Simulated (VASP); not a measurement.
# ZnH12Cl2O6 in VASP: notebook, part 2 of 2

VASP 6.6.1. Earlier steps stand in the parts before.

## 4. Single point, PBE+D3(BJ)

Input file INCAR:

```
SYSTEM = ZnH12Cl2O6
PREC = Accurate
ENCUT = 520
EDIFF = 1E-6
ISMEAR = -1
SIGMA = 0.02
LREAL = .FALSE.
LASPH = .TRUE.
NELM = 120
ALGO = Normal
ISIF = 2
LWAVE = .FALSE.
LCHARG = .FALSE.
GGA = PE
IVDW = 12
NBANDS = 53
GGA_COMPAT = .FALSE.
```

Input file KPOINTS:

```
Automatic mesh
0
G
  1 1 1
  0 0 0
```

Input file POSCAR:

```
ZnH12Cl2O6
1.0
    6.2658270000      0.0000000000      0.0000000000
    0.0000000000      6.2658270000      0.0000000000
    0.0000000000      0.0000000000      6.2658270000
O H Zn Cl
6 12 1 2
Direct
    0.7538669676      0.8585299275      0.1732093784
    0.3082115098      0.1370609179      0.3397476502
    0.8508214478      0.1803273534      0.9443126981
    0.5604527543      0.4678871600      0.0757920702
    0.2053998618     -0.0566405680      1.0126995207
    0.2006279458      0.5748163810      0.3872433759
    0.7448019232      0.9651080376      0.0547573369
    0.6660892489      0.7322257700      0.1407156629
    0.2348931753      0.0549967307      0.4461980837
    0.3092808020      0.0768932816      0.1833117959
    0.8009317844      0.2916135412      1.0418098042
    0.8340798429      0.2380212540      0.7956012830
    0.4524861602      0.5175853084      0.1826893720
    0.4900390643      0.4883952270     -0.0564650125
    0.3091531254     -0.0975290253      0.9027379786
    0.1061152821      0.0547254177      0.9435306784
    0.0925177155      0.5567022518      0.2781915300
    0.2236895465      0.4173750728      0.4114381071
    0.6053470675      0.0066711066      0.4134011360
    0.5588408362      0.7899835090      0.6870920630
    0.7452807108      0.3291345261      0.4895443171
```

The run is started by

```bash
$ cat potpaw_PBE.64/O/POTCAR potpaw_PBE.64/H/POTCAR potpaw_PBE.64/Zn/POTCAR potpaw_PBE.64/Cl/POTCAR > POTCAR
$ mpirun -np 1 vasp_gam > vasp.out
```

It took 53 s on 1 thread of Intel Xeon 8481C, shared host; peak memory 0.32 GiB.

It converged, with:

```yaml
Free_energy: -95.9692 eV
Pressure: 1.3 GPa
Largest_force: 1.830 eV/Å
Dispersion_energy_per_atom: -0.057 eV
```

Forces in eV/Å, atoms in the order of the input:
```
O   -0.530  0.321  0.738
O    1.584  0.771 -0.256
O    0.677  0.006 -0.772
O   -0.310  0.585  1.706
O   -0.309  1.250 -0.956
O    0.436 -1.495 -0.336
H    0.518 -0.186 -0.402
H    0.258 -0.436 -0.529
H   -0.847 -0.839 -0.249
H   -1.561 -0.586  0.749
H   -0.179  0.255 -0.111
H   -0.267 -0.204  0.502
H    0.194 -0.531 -0.001
H   -0.479  0.257 -1.552
H    0.180 -0.151 -0.389
H    0.413 -1.128  0.897
H   -0.556  0.669 -0.219
H    0.249  1.054  0.244
Zn   0.525  0.493  0.575
Cl  -0.389  0.082  0.219
Cl   0.393 -0.187  0.142
```

Stress tensor (GPa, compression positive):
```
1.49 1.10 1.45
1.10 0.23 0.01
1.45 0.01 2.14
```

Levels at points of the mesh, in eV from the Fermi level:
| k point | band 33 | band 34 | band 35 | band 36 | band 37 | band 38 | band 39 | band 40 | band 41 | band 42 |
| --- | --- | --- | --- | --- | --- | --- | --- | --- | --- | --- |
| (0.00, 0.00, 0.00) | -1.42 | -1.17 | -0.94 | -0.79 | -0.55 | 3.38 | 5.98 | 6.48 | 7.19 | 7.45 |

Caveat: the k points lie up to 1.00 Å⁻¹ apart, too coarse for converged energies, forces and pressures; the atoms stand as in a frame of molecular dynamics.

## 5. Single point, PBE+D3(BJ)

INCAR is that of step 4.

Input file KPOINTS:

```
regular mesh
0
G
  1 1 1
  0 0 0
```

Input file POSCAR:

```
ZnH12Cl2O6
1.0
    6.2658270000      0.0000000000      0.0000000000
    0.0000000000      6.2658270000      0.0000000000
    0.0000000000      0.0000000000      6.2658270000
O H Zn Cl
6 12 1 2
Direct
    0.7381148570      0.8713773936      0.1581435300
    0.3233411966      0.0597367275      0.3542070344
    0.8933697020      0.2147202596      0.9058820169
    0.5533826580      0.5231392440      0.0667110662
    0.1723475608     -0.0858466089      0.9629375340
    0.1973083521      0.5946541454      0.3204684713
    0.7820675547      0.9660656127      0.0418939112
    0.6413359322      0.7460786900      0.1026839713
    0.2133158161      0.0670940963      0.4556621177
    0.2568376050     -0.0135975666      0.2129806648
    0.8824054670      0.3345448254      1.0036185168
    0.8457462997      0.2773935508      0.7671772617
    0.4365265750      0.5089671324      0.1782366478
    0.4762659422      0.5214634876     -0.0751058081
    0.2767392078     -0.0734619708      0.8436715537
    0.0679878331      0.0338981590      0.9486537052
    0.1165528509      0.6627377360      0.2055594577
    0.1027318501      0.4635780720      0.3582607691
    0.6454854244      0.0103896900      0.4167047702
    0.5477010457      0.7956970405      0.6904116568
    0.7670815042      0.3429714864      0.4756435184
```

Potentials or basis: VASP PAW PBE potentials, release 64 (O, H, Zn, Cl).

The run is started by

```bash
$ cat potpaw_PBE.64/O/POTCAR potpaw_PBE.64/H/POTCAR potpaw_PBE.64/Zn/POTCAR potpaw_PBE.64/Cl/POTCAR > POTCAR
$ mpirun -np 1 vasp_gam > vasp.out
```

OUTCAR:

```text
SYSTEM = ZnH12Cl2O6
   PREC = Accurate
   ENCUT = 520
   EDIFF = 1E-6
   ISMEAR = -1
   LREAL = .FALSE.
   LASPH = .TRUE.
   NELM = 120
   ISIF = 2
   GGA = PE
   IVDW = 12
 IVDW          = 12

 ion  position               nearest neighbor table
   1  0.738  0.871  0.158-   7 0.98   8 1.05  19 1.93
   2  0.323  0.060  0.354-   9 0.94  10 1.08  19 2.08
   3  0.893  0.215  0.906-  11 0.97  12 1.00
   4  0.553  0.523  0.067-  14 1.01  13 1.02
   5  0.172  0.914  0.963-  15 1.00  16 1.00
   6  0.197  0.595  0.320-  17 0.98  18 1.04
   7  0.782  0.966  0.042-   1 0.98
   8  0.641  0.746  0.103-   1 1.05
   9  0.213  0.067  0.456-   2 0.94
  10  0.257  0.986  0.213-   2 1.08
  11  0.882  0.335  0.004-   3 0.97
  12  0.846  0.277  0.767-   3 1.00
  13  0.437  0.509  0.178-   4 1.02
  14  0.476  0.521  0.925-   4 1.01
  15  0.277  0.927  0.844-   5 1.00
  16  0.068  0.034  0.949-   5 1.00
  17  0.117  0.663  0.206-   6 0.98
  18  0.103  0.464  0.358-   6 1.04
  19  0.645  0.010  0.417-   1 1.93   2 2.08  21 2.25  20 2.26
  20  0.548  0.796  0.690-  19 2.26
  21  0.767  0.343  0.476-  19 2.25

[... 203 lines left out ...]

 k-point     1 :       0.0000    0.0000    0.0000
  band No.  band energies     occupation
      1     -21.8246      2.00000
      2     -21.4874      2.00000
      3     -21.4617      2.00000
      4     -20.9855      2.00000
      5     -20.7499      2.00000
      6     -20.6559      2.00000
[... 41 lines left out ...]
     48       7.7434      0.00000
     49       7.8365      0.00000
 [bands above 49 left out]

------------------------ aborting loop because EDIFF is reached ----------------------------------------

 Edisp (eV)   -1.18396

 E8    (eV) :    -0.3104

  FORCE on cell =-STRESS in cart. coord.  units (eV):
  Direction    XX          YY          ZZ          XY          YZ          ZX
  --------------------------------------------------------------------------------------
  -------------------------------------------------------------------------------------
  Total      -0.29296    -1.61603     0.41388    -2.56911    -0.97762    -0.32259
  in kB      -1.90802   -10.52508     2.69556   -16.73240    -6.36718    -2.10100
  external pressure =       -3.25 kB  Pullay stress =        0.00 kB

 VOLUME and BASIS-vectors are now :
 -----------------------------------------------------------------------------
  energy-cutoff  :      520.00
  volume of cell :      246.00
      direct lattice vectors                 reciprocal lattice vectors
     6.265827000  0.000000000  0.000000000     0.159595852  0.000000000  0.000000000
     0.000000000  6.265827000  0.000000000     0.000000000  0.159595852  0.000000000
     0.000000000  0.000000000  6.265827000     0.000000000  0.000000000  0.159595852

 POSITION                                       TOTAL-FORCE (eV/Angst)
 -----------------------------------------------------------------------------------
      4.62490      5.45990      0.99090        -0.005917     -0.341676      0.063125
      2.02600      0.37430      2.21940         0.217824     -0.557509     -3.515417
      5.59770      1.34540      5.67610         0.038373      0.243777      0.197199
      3.46740      3.27790      0.41800        -1.417470     -0.282940     -0.596499
      1.07990      5.72793      6.03360         0.125005      0.109492      0.480691
      1.23630      3.72600      2.00800        -1.300471     -2.171630      0.240799
[... 13 lines left out ...]
      3.43180      4.98570      4.32600         0.287949      0.341912     -0.347669
      4.80640      2.14900      2.98030         0.066750     -0.168364     -0.279188
 -----------------------------------------------------------------------------------
    total drift:                               -0.000983      0.000544     -0.000364

  FREE ENERGIE OF THE ION-ELECTRON SYSTEM (eV)
  ---------------------------------------------------
  free  energy   TOTEN  =       -96.2967638702 eV

  energy  without entropy=      -96.2967638702  energy(sigma->0) =      -96.29676387
```

OSZICAR:

```text
N       E                     dE             d eps       ncg     rms          rms(c)
DAV:   1     0.800581100061E+03    0.80058E+03   -0.38214E+04   106   0.140E+03
DAV:   2    -0.236212155618E+01   -0.80294E+03   -0.75566E+03   138   0.362E+02
DAV:   3    -0.101332951339E+03   -0.98971E+02   -0.98137E+02   132   0.142E+02
DAV:   4    -0.104118374743E+03   -0.27854E+01   -0.27763E+01   124   0.267E+01
DAV:   5    -0.104162882632E+03   -0.44508E-01   -0.44485E-01   140   0.334E+00    0.192E+01
DAV:   6    -0.951499014341E+02    0.90130E+01   -0.26053E+01   140   0.424E+01    0.875E+00
DAV:   7    -0.951829227979E+02   -0.33021E-01   -0.39650E+00   116   0.861E+00    0.588E+00
DAV:   8    -0.951356978511E+02    0.47225E-01   -0.66522E-01   156   0.762E+00    0.118E+00
DAV:   9    -0.951067751555E+02    0.28923E-01   -0.13019E-01   156   0.673E+00    0.407E-01
DAV:  10    -0.951113630338E+02   -0.45879E-02   -0.48089E-02   132   0.100E+00    0.235E-01
DAV:  11    -0.951121787968E+02   -0.81576E-03   -0.29211E-03   124   0.526E-01    0.133E-01
DAV:  12    -0.951128179723E+02   -0.63918E-03   -0.17870E-03   116   0.246E-01    0.544E-02
DAV:  13    -0.951128162640E+02    0.17083E-05   -0.17549E-04   156   0.162E-01    0.312E-02
DAV:  14    -0.951128053323E+02    0.10932E-04   -0.13923E-04   156   0.949E-02    0.119E-02
DAV:  15    -0.951128033608E+02    0.19715E-05   -0.19033E-05   116   0.287E-02    0.594E-03
DAV:  16    -0.951128022120E+02    0.11488E-05   -0.33080E-06   116   0.103E-02    0.259E-03
DAV:  17    -0.951128022537E+02   -0.41718E-07   -0.61244E-07    92   0.508E-03
   1 F= -.96296764E+02 E0= -.96296764E+02  d E =-.624681E-12
```

It took 27 s on 1 thread of Intel Xeon (Emerald Rapids), shared host; peak memory 0.32 GiB.

What came out:

```yaml
Free_energy: -96.2968 eV
Pressure: -0.3 GPa
Largest_force: 3.566 eV/Å
Dispersion_energy_per_atom: -0.056 eV
```

Forces on the atoms (eV/Å):
```
O   -0.006 -0.342  0.063
O    0.218 -0.558 -3.515
O    0.038  0.244  0.197
O   -1.417 -0.283 -0.596
O    0.125  0.109  0.481
O   -1.300 -2.172  0.241
H   -0.301  0.128 -0.251
H    0.621  0.085  0.130
H   -1.157 -0.106  1.330
H    0.979  0.981  1.336
H   -0.188  0.033  0.279
H    0.098 -0.421  0.010
H    0.368  0.175 -0.513
H    0.775  0.141  1.262
H   -0.074 -0.250  0.510
H    0.304 -0.060 -0.455
H   -0.012  0.154 -0.080
H    1.161  1.918 -0.345
Zn  -0.585  0.049  0.546
Cl   0.288  0.342 -0.348
Cl   0.067 -0.168 -0.279
```

Caveat: the k points lie up to 1.00 Å⁻¹ apart, too coarse for converged energies, forces and pressures; the atoms stand as in a frame of molecular dynamics.

## 6. The runs side by side

| task | cell | cutoff (eV) | pressure (GPa) | largest force (eV/Å) |
| --- | --- | --- | --- | --- |
| molecular dynamics | as given, atomic positions A | 440 | - | - |
| single point | as given, atomic positions B | 520 | 2.1 | 2.04 |
| single point | as given, atomic positions C | 520 | 1.3 | 1.83 |
| single point | as given, atomic positions D | 520 | -0.3 | 3.57 |

Alike in all rows: level PBE+D3(BJ); potentials or basis VASP PAW PBE potentials, release 64 (O, H, Zn, Cl); no spin polarisation; k mesh 1 × 1 × 1; smearing fermi-dirac 0.02 eV.

Caveats: all runs use coarse meshes; the atoms stand as in a frame of molecular dynamics (at least some runs); the cutoff is under 1.25 times the usual one of these potentials, so pressure, stress and relaxed cells hold a basis-set (Pulay) error (at least some runs).

Total energies depend on the potentials used, so only differences within one code and one set of settings carry meaning.
